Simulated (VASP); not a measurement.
These are vdW-DF2, VASP's PBE PAW potentials (set 64) (plane waves; VASP) values and carry that method's errors.

VASP ran on this input.

**INCAR**
```
SYSTEM = EuS
PREC = Accurate
ENCUT = 520
EDIFF = 1E-7
NELM = 100
ALGO = Normal
LREAL = .FALSE.
LASPH = .TRUE.
ISMEAR = 0
SIGMA = 0.05
GGA = ML
ZAB_VDW = -1.8867
LUSE_VDW = .TRUE.
AGGAC = 0.0
LMAXMIX = 6
LWAVE = .FALSE.
LCHARG = .FALSE.
ISIF = 2
```

POSCAR:
```
EuS
1
    0.0000000000     3.0581641435     3.0581641435
    3.0581641435     0.0000000000     3.0581641435
    3.0581641435     3.0581641435     0.0000000000
Eu S
1 1
Direct
  0.0000000000   0.0000000000   0.0000000000
  0.5000000000   0.5000000000   0.5000000000
```

File KPOINTS:
```
Automatic mesh
0
Gamma
8 8 8
0 0 0
```

POTCAR, in this order: Eu_2 S (PBE.64 set). Program: vasp_std.

Q: What will the output report for the number of irreducible k-points (NKPTS), largest plane-wave count, number of space-group operations, FFT grid (NGX, NGY, NGZ)?

A: 
```
Quantity                                       Value
--------------------------------------  ------------
number of irreducible k-points (NKPTS)            29
largest plane-wave count                        1572
number of space-group operations                  48
FFT grid (NGX, NGY, NGZ)                32 × 32 × 32
```

The compound is EuS in the rock salt structure. This cell is one point of a volume scan, at 1.06 of the reference volume. The 4f electrons are frozen in the core of the lanthanide potential, so 4f levels, which can set the real gap, and their magnetism are missing.
